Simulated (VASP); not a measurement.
All values below come from PBE GGA, VASP's PBE PAW potentials (set 64) (plane waves; VASP).

VASP ran on this input.

### POSCAR
```
ZnS(100) slab
1
    6.3042747424     0.0000000000     0.0000000000
    0.0000000000     3.8486018399     0.0000000000
    0.0000000000     0.0000000000    31.7772454878
Zn S
10 10
Direct
  0.0450783003   0.0000000000   0.7113790300
  0.4825753277   0.5000000000   0.6964022574
  0.9955185110   0.5000000000   0.6211176010
  0.4926066959   0.0000000000   0.5886930023
  0.9981502787   0.0000000000   0.5167945690
  0.4981502787   0.5000000000   0.4832054310
  0.9926066959   0.5000000000   0.4113069977
  0.4955185110   0.0000000000   0.3788823990
  0.9825753277   0.0000000000   0.3035977426
  0.5450783003   0.5000000000   0.2886209700
  0.3817668457   0.0000000000   0.7325909372
  0.8670760336   0.5000000000   0.6921557550
  0.3703382869   0.5000000000   0.6237784415
  0.8692711363   0.0000000000   0.5868262563
  0.3726185838   0.0000000000   0.5180838215
  0.8726185838   0.5000000000   0.4819161785
  0.3692711363   0.5000000000   0.4131737437
  0.8703382869   0.0000000000   0.3762215585
  0.3670760336   0.0000000000   0.3078442450
  0.8817668457   0.5000000000   0.2674090628
```

**KPOINTS**
```
kpoints
0
gamma
  3 5 1
0 0 0
```

INCAR:
```
! general
SYSTEM  = ZnS(100) slab
PREC    = Normal
ENCUT   = 400   ! plane-wave cut-off (eV)
LREAL   = Auto   ! projection in real space or not
LASPH   = .True.

! electronic loop
EDIFF   = 1E-6   ! SCF stop (eV)
NELM    = 100   ! most electronic steps
NELMIN  = 4
ALGO    = Normal   ! blocked Davidson
LMAXMIX = 4

! smearing
ISMEAR  = 0   ! Gaussian
SIGMA   = 0.05   ! width (eV)

! functional
GGA     = PE

! output
LWAVE   = .False.
LCHARG  = .False.
LORBIT  = 11
LVHAR   = .True.

! other
LDIPOL  = .True.
IDIPOL  = 3
DIPOL   = 0.5 0.5 0.5
```

POTCAR, in this order: Zn S (PBE.64 set). Program: vasp_std. Read from the step before: WAVECAR.

The run wrote:

OSZICAR:
```
       N       E                     dE             d eps       ncg     rms          rms(c)
DAV:   1    -0.672793328824E+02   -0.67279E+02   -0.49643E-05  1560   0.767E-02    0.110E-02
DAV:   2    -0.672793306228E+02    0.22596E-05   -0.15643E-05  1648   0.550E-02    0.653E-03
DAV:   3    -0.672793300121E+02    0.61073E-06   -0.21254E-06   996   0.804E-03    0.498E-03
DAV:   4    -0.672793296808E+02    0.33131E-06   -0.82824E-07   880   0.846E-03
   1 F= -.67279330E+02 E0= -.67279330E+02  d E =-.756959E-12
```

OUTCAR:
```
------------------------ aborting loop because EDIFF is reached ----------------------------------------
  FORCE on cell =-STRESS in cart. coord.  units (eV):
  Direction    XX          YY          ZZ          XY          YZ          ZX
  --------------------------------------------------------------------------------------
  Total       -0.5551975     -1.5971324     -1.0211130      0.0000000      0.0000000      0.0000000
  in kB       -1.1537287     -3.3189227     -2.1219249      0.0000000      0.0000000      0.0000000
  external PRESSURE =      -2.1981921 kB  Pullay stress =       0.0000000 kB
  volume of cell :      771.00
      direct lattice vectors                 reciprocal lattice vectors
     6.304274742  0.000000000  0.000000000     0.158622529  0.000000000  0.000000000
     0.000000000  3.848601840  0.000000000     0.000000000  0.259834621  0.000000000
     0.000000000  0.000000000 31.777245488     0.000000000  0.000000000  0.031469059
  FREE ENERGIE OF THE ION-ELECTRON SYSTEM (eV)
  ---------------------------------------------------
  free  energy   TOTEN  =       -67.2793296808 eV

  energy  without entropy=      -67.2793296808  energy(sigma->0) =      -67.27932968

 total charge

# of ion       s       p       d       tot
------------------------------------------
    1        0.562   0.433   9.787  10.781
    2        0.514   0.441   9.796  10.751
    3        0.511   0.455   9.795  10.762
    4        0.511   0.451   9.797  10.759
    5        0.511   0.453   9.797  10.761
    6        0.511   0.453   9.797  10.761
    7        0.511   0.451   9.797  10.759
    8        0.511   0.455   9.795  10.762
    9        0.514   0.441   9.796  10.751
   10        0.562   0.433   9.787  10.781
   11        1.331   2.389   0.000   3.720
   12        1.319   2.417   0.000   3.735
   13        1.317   2.420   0.000   3.737
   14        1.316   2.424   0.000   3.740
   15        1.316   2.425   0.000   3.740
   16        1.316   2.425   0.000   3.740
   17        1.316   2.424   0.000   3.740
   18        1.317   2.420   0.000   3.737
   19        1.319   2.417   0.000   3.735
   20        1.331   2.389   0.000   3.720
--------------------------------------------------
tot         18.415  28.615  97.942 144.972
```
(Selected blocks of OUTCAR.)

This is a static run at fixed atoms, and its electronic loop converged. The slab's geometry is not fully relaxed.

The cell is a thin slab with vacuum, built from ZnS (wurtzite, the high-temperature form): (100) face.
